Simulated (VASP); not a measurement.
Method: LDA (Ceperley-Alder, Perdew-Zunger), VASP's LDA PAW potentials (set 64) (plane waves; VASP).

Input for VASP

INCAR:
```
ALGO = Normal
EDIFF = 1E-6
EDIFFG = -0.02
ENCUT = 480
IBRION = 2
ISIF = 3
ISMEAR = 0
LASPH = .True.
LCHARG = .False.
LMAXMIX = 4
LREAL = .False.
LWAVE = .False.
NELM = 100
NSW = 60
PREC = Accurate
SIGMA = 0.05
SYSTEM = MoSe2
```

File POSCAR:
```
MoSe2
1
    3.2519665269    -0.0000000000    -0.0000000000
   -1.6259832634     2.8162860315     0.0000000000
   -0.0000000000     0.0000000000    12.8621590957
Mo Se
2 4
Direct
  0.6666670000   0.3333330000   0.7500000000
  0.3333330000   0.6666670000   0.2500000000
  0.6666670000   0.3333330000   0.3789787365
  0.3333330000   0.6666670000   0.8789787365
  0.3333330000   0.6666670000   0.6210212635
  0.6666670000   0.3333330000   0.1210212635
```

File KPOINTS:
```
Automatic mesh
0
Gamma
7 7 2
0 0 0
```

POTCAR, in this order: Mo_sv Se (LDA.64 set). Program: vasp_std.

The run wrote:

File OUTCAR:
```
 ion  position               nearest neighbor table
   1  0.667  0.333  0.750-   4 2.51   5 2.51   4 2.51   5 2.51   4 2.51   5 2.51
   2  0.333  0.667  0.250-   3 2.51   6 2.51   3 2.51   6 2.51   3 2.51   6 2.51
   3  0.667  0.333  0.379-   2 2.51   2 2.51   2 2.51
   4  0.333  0.667  0.879-   1 2.51   1 2.51   1 2.51
   5  0.333  0.667  0.621-   1 2.51   1 2.51   1 2.51
   6  0.667  0.333  0.121-   2 2.51   2 2.51   2 2.51
  LATTYP: Found a hexagonal cell.
 ALAT       =     3.2519665269
 C/A-ratio  =     3.9551941846
 Subroutine PRICEL returns:
 Original cell was already a primitive cell.
 Subroutine GETGRP returns: Found 24 space group operations
The static configuration has the point symmetry D_3d.
 The point group associated with its full space group is D_6h.
The dynamic configuration has the point symmetry D_3d.
 Subroutine INISYM returns: Found 24 space group operations
 Subroutine IBZKPT returns following result:
 Found     16 irreducible k-points:

 Following reciprocal coordinates:
            Coordinates               Weight
  0.000000  0.000000  0.000000      1.000000
  0.142857 -0.000000  0.000000      6.000000
  0.285714  0.000000  0.000000      6.000000
  0.428571  0.000000  0.000000      6.000000
  0.142857  0.142857  0.000000      6.000000
  0.285714  0.142857  0.000000     12.000000
  0.428571  0.142857  0.000000      6.000000
  0.285714  0.285714  0.000000      6.000000
  0.000000  0.000000  0.500000      1.000000
  0.142857 -0.000000  0.500000      6.000000
  0.285714  0.000000  0.500000      6.000000
  0.428571  0.000000  0.500000      6.000000
  0.142857  0.142857  0.500000      6.000000
  0.285714  0.142857  0.500000     12.000000
  0.428571  0.142857  0.500000      6.000000
  0.285714  0.285714  0.500000      6.000000
   k-points           NKPTS =     16   k-points in BZ     NKDIM =     16   number of bands    NBANDS=     31
   number of dos      NEDOS =    301   number of ions     NIONS =      6
...
```

**OSZICAR**
```
       N       E                     dE             d eps       ncg     rms          rms(c)
DAV:   1     0.439201369278E+03    0.43920E+03   -0.27608E+04  1120   0.147E+03
DAV:   2    -0.194674941371E+02   -0.45867E+03   -0.44795E+03  1236   0.386E+02
DAV:   3    -0.467034691772E+02   -0.27236E+02   -0.27022E+02  1277   0.780E+01
DAV:   4    -0.472794782342E+02   -0.57601E+00   -0.57454E+00  1204   0.110E+01
DAV:   5    -0.472917251907E+02   -0.12247E-01   -0.12245E-01  1296   0.141E+00    0.276E+01
DAV:   6    -0.459431486990E+02    0.13486E+01   -0.14631E+01  1152   0.213E+01    0.756E+00
DAV:   7    -0.456044828585E+02    0.33867E+00   -0.86891E+00  1098   0.146E+01    0.723E+00
DAV:   8    -0.452700860185E+02    0.33440E+00   -0.13921E+00  1174   0.648E+00    0.173E+00
DAV:   9    -0.452728478861E+02   -0.27619E-02   -0.13936E-01  1333   0.173E+00    0.835E-01
DAV:  10    -0.452675973931E+02    0.52505E-02   -0.28763E-02  1223   0.101E+00    0.108E-01
DAV:  11    -0.452676777143E+02   -0.80321E-04   -0.10186E-03  1259   0.176E-01    0.398E-02
DAV:  12    -0.452676721198E+02    0.55945E-05   -0.55254E-05  1207   0.389E-02    0.245E-02
DAV:  13    -0.452676698153E+02    0.23045E-05   -0.53444E-05  1310   0.412E-02    0.161E-02
DAV:  14    -0.452676685788E+02    0.12365E-05   -0.74479E-06  1121   0.167E-02    0.165E-03
DAV:  15    -0.452676686175E+02   -0.38672E-07   -0.25463E-07   755   0.263E-03
   1 F= -.45267669E+02 E0= -.45267669E+02  d E =-.452677E+02
       N       E                     dE             d eps       ncg     rms          rms(c)
DAV:   1    -0.452681224571E+02   -0.45388E-03   -0.25534E-02   999   0.818E-01    0.106E-01
DAV:   2    -0.452680484686E+02    0.73988E-04   -0.20783E-03  1150   0.258E-01    0.839E-02
DAV:   3    -0.452680104246E+02    0.38044E-04   -0.16173E-04  1180   0.699E-02    0.404E-02
DAV:   4    -0.452680033944E+02    0.70303E-05   -0.51481E-05  1112   0.379E-02    0.170E-02
DAV:   5    -0.452680027270E+02    0.66736E-06   -0.61114E-06  1068   0.119E-02
   2 F= -.45268003E+02 E0= -.45268003E+02  d E =-.334110E-03
       N       E                     dE             d eps       ncg     rms          rms(c)
DAV:   1    -0.452684266657E+02   -0.42327E-03   -0.52185E-02   992   0.117E+00    0.151E-01
DAV:   2    -0.452682801459E+02    0.14652E-03   -0.42036E-03  1107   0.367E-01    0.119E-01
DAV:   3    -0.452682045197E+02    0.75626E-04   -0.32353E-04  1195   0.992E-02    0.572E-02
DAV:   4    -0.452681902739E+02    0.14246E-04   -0.10324E-04  1084   0.536E-02    0.240E-02
DAV:   5    -0.452681889633E+02    0.13107E-05   -0.12466E-05  1121   0.169E-02    0.693E-03
DAV:   6    -0.452681888219E+02    0.14135E-06   -0.80361E-07   629   0.512E-03
   3 F= -.45268189E+02 E0= -.45268189E+02  d E =-.520204E-03
       N       E                     dE             d eps       ncg     rms          rms(c)
DAV:   1    -0.452684026351E+02   -0.21367E-03   -0.36796E-03  1014   0.426E-01    0.879E-02
DAV:   2    -0.452683264720E+02    0.76163E-04   -0.10089E-03  1124   0.195E-01    0.453E-02
DAV:   3    -0.452682920515E+02    0.34420E-04   -0.18153E-04  1068   0.632E-02    0.117E-02
DAV:   4    -0.452682892033E+02    0.28483E-05   -0.22309E-05  1097   0.275E-02    0.961E-03
DAV:   5    -0.452682894066E+02   -0.20334E-06   -0.11556E-06   728   0.613E-03
   4 F= -.45268289E+02 E0= -.45268289E+02  d E =-.100585E-03
       N       E                     dE             d eps       ncg     rms          rms(c)
DAV:   1    -0.452695795502E+02   -0.12903E-02   -0.32853E-02  1007   0.127E+00    0.264E-01
DAV:   2    -0.452688883069E+02    0.69124E-03   -0.89429E-03  1103   0.582E-01    0.134E-01
DAV:   3    -0.452685835353E+02    0.30477E-03   -0.16081E-03  1055   0.188E-01    0.353E-02
DAV:   4    -0.452685573149E+02    0.26220E-04   -0.20273E-04  1055   0.833E-02    0.291E-02
DAV:   5    -0.452685593392E+02   -0.20243E-05   -0.11797E-05  1130   0.183E-02    0.211E-02
DAV:   6    -0.452685577272E+02    0.16121E-05   -0.98753E-06  1032   0.149E-02    0.230E-03
DAV:   7    -0.452685576928E+02    0.34360E-07   -0.10240E-06   573   0.649E-03
   5 F= -.45268558E+02 E0= -.45268558E+02  d E =-.368871E-03
       N       E                     dE             d eps       ncg     rms          rms(c)
DAV:   1    -0.452730842017E+02   -0.45265E-02   -0.13129E-01  1007   0.254E+00    0.528E-01
DAV:   2    -0.452703189456E+02    0.27653E-02   -0.36569E-02  1103   0.116E+00    0.270E-01
DAV:   3    -0.452691034400E+02    0.12155E-02   -0.64254E-03  1063   0.377E-01    0.707E-02
DAV:   4    -0.452689996896E+02    0.10375E-03   -0.80102E-04  1041   0.166E-01    0.584E-02
DAV:   5    -0.452690077096E+02   -0.80200E-05   -0.48873E-05  1339   0.369E-02    0.424E-02
DAV:   6    -0.452690011878E+02    0.65217E-05   -0.39791E-05  1128   0.282E-02    0.443E-03
DAV:   7    -0.452690010602E+02    0.12767E-06   -0.40217E-06   955   0.114E-02
   6 F= -.45269001E+02 E0= -.45269001E+02  d E =-.812238E-03
       N       E                     dE             d eps       ncg     rms          rms(c)
DAV:   1    -0.452857567920E+02   -0.16756E-01   -0.52776E-01  1000   0.510E+00    0.106E+00
DAV:   2    -0.452746022873E+02    0.11155E-01   -0.14440E-01  1095   0.232E+00    0.537E-01
DAV:   3    -0.452698388550E+02    0.47634E-02   -0.25315E-02  1063   0.748E-01    0.142E-01
DAV:   4    -0.452694225545E+02    0.41630E-03   -0.31952E-03  1035   0.334E-01    0.119E-01
DAV:   5    -0.452694533562E+02   -0.30802E-04   -0.19059E-04  1324   0.737E-02    0.841E-02
DAV:   6    -0.452694273692E+02    0.25987E-04   -0.15620E-04  1161   0.561E-02    0.898E-03
DAV:   7    -0.452694268658E+02    0.50339E-06   -0.16209E-05  1104   0.230E-02    0.345E-03
DAV:   8    -0.452694268098E+02    0.56002E-07   -0.36294E-07   643   0.328E-03
   7 F= -.45269427E+02 E0= -.45269427E+02  d E =-.123799E-02
```

File OUTCAR:
```
------------------------ aborting loop because EDIFF is reached ----------------------------------------
  FORCE on cell =-STRESS in cart. coord.  units (eV):
  Direction    XX          YY          ZZ          XY          YZ          ZX
  --------------------------------------------------------------------------------------
  Total        0.0951736      0.0951736     -0.0610416      0.0000000      0.0000000      0.0000000
  in kB        1.3060736      1.3060740     -0.8376774      0.0000000      0.0000000      0.0000000
  external PRESSURE =       0.5914901 kB  Pullay stress =       0.0000000 kB
  volume of cell :      116.75
      direct lattice vectors                 reciprocal lattice vectors
     3.249846927 -0.000000000  0.000000000     0.307706800  0.177654578  0.000000000
    -1.624923463  2.814450403 -0.000000000     0.000000000  0.355309157  0.000000000
     0.000000000 -0.000000000 12.764471986    -0.000000000 -0.000000000  0.078342449
  FREE ENERGIE OF THE ION-ELECTRON SYSTEM (eV)
  ---------------------------------------------------
  free  energy   TOTEN  =       -45.2694268098 eV

  energy  without entropy=      -45.2694268098  energy(sigma->0) =      -45.26942681

 reached required accuracy - stopping structural energy minimisation
```
(Selected blocks of OUTCAR.)

CONTCAR:
```
MoSe2
   1.00000000000000
     3.2498469269672823   -0.0000000000000379    0.0000000000000000
    -1.6249234634337064    2.8144504033157758   -0.0000000000000000
     0.0000000000000000   -0.0000000000000000   12.7644719858150388
  Mo              Se
     2     4
Direct
     0.6666669999999968    0.3333330000000032    0.7500000000000000
     0.3333330000000032    0.6666669999999968    0.2500000000000000
     0.6666669999999968    0.3333330000000032    0.3801643271599975
     0.3333330000000032    0.6666669999999968    0.8801643271599974
     0.3333330000000032    0.6666669999999968    0.6198356728400026
     0.6666669999999968    0.3333330000000032    0.1198356728400026
```

**OUTCAR**
```
 val. band max:        6.8714062905   @ k =   0.0000   0.0000   0.0000

 cond. band min:       7.7969980391   @ k =   0.1429   0.1429   0.0000


 Fermi energy:         7.1833658012

 k-point     1 :       0.0000    0.0000    0.0000
  band No.  band energies     occupation
      1     -53.9474      2.00000
      2     -53.9474      2.00000
      3     -28.3390      2.00000
      4     -28.3390      2.00000
      5     -28.0998      2.00000
      6     -28.0998      2.00000
      7     -28.0998      2.00000
      8     -28.0998      2.00000
      9      -8.1819      2.00000
     10      -7.8392      2.00000
     11      -7.2140      2.00000
     12      -6.6987      2.00000
     13       0.1687      2.00000
     14       1.4393      2.00000
     15       3.2523      2.00000
     16       4.2843      2.00000
     17       4.2843      2.00000
     18       4.3016      2.00000
     19       4.3016      2.00000
     20       5.3102      2.00000
     21       5.3103      2.00000
     22       5.3639      2.00000
     23       5.3640      2.00000
     24       5.6052      2.00000
     25       6.1261      2.00000
     26       6.8714      2.00000
     27       9.4303      0.00000
     28       9.4303      0.00000
     29       9.5088      0.00000
     30       9.5089      0.00000
     31       9.6109      0.00000

 k-point     2 :       0.1429   -0.0000    0.0000
  band No.  band energies     occupation
      1     -53.9417      2.00000
      2     -53.9417      2.00000
      3     -28.3264      2.00000
      4     -28.3264      2.00000
      5     -28.1593      2.00000
      6     -28.1593      2.00000
      7     -28.1134      2.00000
      8     -28.1133      2.00000
      9      -7.8846      2.00000
     10      -7.5494      2.00000
     11      -7.0360      2.00000
     12      -6.5582      2.00000
     13       0.5192      2.00000
     14       1.7772      2.00000
     15       2.9437      2.00000
     16       3.5780      2.00000
     17       3.6415      2.00000
...
```

The compound is MoSe2 in the 2H layered structure. This run relaxes it. Symmetry was kept, so distortions that lower it aren't found. The start is the result of an earlier pass.
